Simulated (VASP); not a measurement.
All values below come from PBE GGA + U (Dudarev), VASP's PBE PAW potentials (set 64) (plane waves; VASP).

VASP input:

**KPOINTS**
```
Automatic mesh
0
Gamma
14 14 14
0 0 0
```

**INCAR**
```
SYSTEM = VN
PREC = Accurate; ENCUT = 520; LREAL = .FALSE.
LASPH = .TRUE.
EDIFF = 1E-6; NELM = 100; ALGO = Normal
LMAXMIX = 2
ISMEAR = 1; SIGMA = 0.1
GGA = PE
LDAUL = 2 -1
LDAUU = 5.0 0
LDAUJ = 0 0
LDAU = .TRUE.; LDAUTYPE = 2; LDAUPRINT = 1
ISIF = 2
LWAVE = .FALSE.; LCHARG = .FALSE.; LORBIT = 10
```

### POSCAR
```
VN
2.9274220
  0.0000000000   0.7071067991   0.7071067991
  0.7071067991   0.0000000000   0.7071067991
  0.7071067991   0.7071067991   0.0000000000
V N
1 1
Direct
  0.0000000000   0.0000000000   0.0000000000
  0.5000000000   0.5000000000   0.5000000000
```

POTCAR, in this order: V_sv N (PBE.64 set). Program: vasp_std.

The resulting files:

File OSZICAR:
```
       N       E                     dE             d eps       ncg     rms          rms(c)
DAV:   1     0.152354217909E+03    0.15235E+03   -0.10014E+04  2704   0.157E+03
DAV:   2    -0.121291257241E+02   -0.16448E+03   -0.15963E+03  2902   0.427E+02
DAV:   3    -0.200021256325E+02   -0.78730E+01   -0.77530E+01  3012   0.945E+01
DAV:   4    -0.201231534434E+02   -0.12103E+00   -0.12084E+00  3074   0.114E+01
DAV:   5    -0.201246035568E+02   -0.14501E-02   -0.14500E-02  3124   0.113E+00    0.280E+01
DAV:   6    -0.148171297306E+02    0.53075E+01   -0.37196E+01  3497   0.758E+01    0.855E+00
DAV:   7    -0.141002083819E+02    0.71692E+00   -0.69957E+00  3169   0.335E+01    0.761E+00
DAV:   8    -0.139883301083E+02    0.11188E+00   -0.64298E-01  2940   0.116E+01    0.127E+00
DAV:   9    -0.139794523663E+02    0.88777E-02   -0.29879E-02  3039   0.239E+00    0.549E-01
DAV:  10    -0.139765648628E+02    0.28875E-02   -0.77250E-03  3317   0.130E+00    0.244E-01
DAV:  11    -0.139763177007E+02    0.24716E-03   -0.15052E-03  2829   0.505E-01    0.694E-02
DAV:  12    -0.139763394752E+02   -0.21775E-04   -0.30079E-04  2779   0.205E-01    0.676E-02
DAV:  13    -0.139763129601E+02    0.26515E-04   -0.74911E-05  2744   0.130E-01    0.143E-02
DAV:  14    -0.139763118733E+02    0.10869E-05   -0.42656E-06  3015   0.270E-02    0.258E-03
DAV:  15    -0.139763118636E+02    0.96170E-08   -0.10062E-07  1352   0.405E-03
   1 F= -.13976312E+02 E0= -.13975965E+02  d E =-.104112E-02
```

**OUTCAR**
```
------------------------ aborting loop because EDIFF is reached ----------------------------------------
  FORCE on cell =-STRESS in cart. coord.  units (eV):
  Direction    XX          YY          ZZ          XY          YZ          ZX
  --------------------------------------------------------------------------------------
  Total        1.0125244      1.0125244      1.0125244     -0.0000000      0.0000000      0.0000000
  in kB       91.4481729     91.4481729     91.4481729     -0.0000000      0.0000000      0.0000000
  external PRESSURE =      91.4481729 kB  Pullay stress =       0.0000000 kB
  volume of cell :       17.74
      direct lattice vectors                 reciprocal lattice vectors
     0.000000000  2.070000000  2.070000000    -0.241545894  0.241545894  0.241545894
     2.070000000  0.000000000  2.070000000     0.241545894 -0.241545894  0.241545894
     2.070000000  2.070000000  0.000000000     0.241545894  0.241545894 -0.241545894
  FREE ENERGIE OF THE ION-ELECTRON SYSTEM (eV)
  ---------------------------------------------------
  free  energy   TOTEN  =       -13.9763118636 eV

  energy  without entropy=      -13.9752707397  energy(sigma->0) =      -13.97596482

 total charge

# of ion       s       p       d       tot
------------------------------------------
    1        2.247   6.284   3.002  11.534
    2        1.244   2.540   0.000   3.783
--------------------------------------------------
tot          3.491   8.824   3.002  15.317
```
(Selected blocks of OUTCAR.)

The compound is VN in the rock salt structure, which distorts at low temperature. The cell was not relaxed at this level. The run is one of a series of settings (LDAU = .TRUE., LDAUJ = 0 0, LDAUL = 2 -1, LDAUTYPE = 2, LDAUU = 5.0 0, LMAXMIX = 2 against the base run), some of them coarse on purpose. The run is not spin-polarised, so no magnetic state was tried. VASP warned that the highest band is occupied, so more bands are needed.
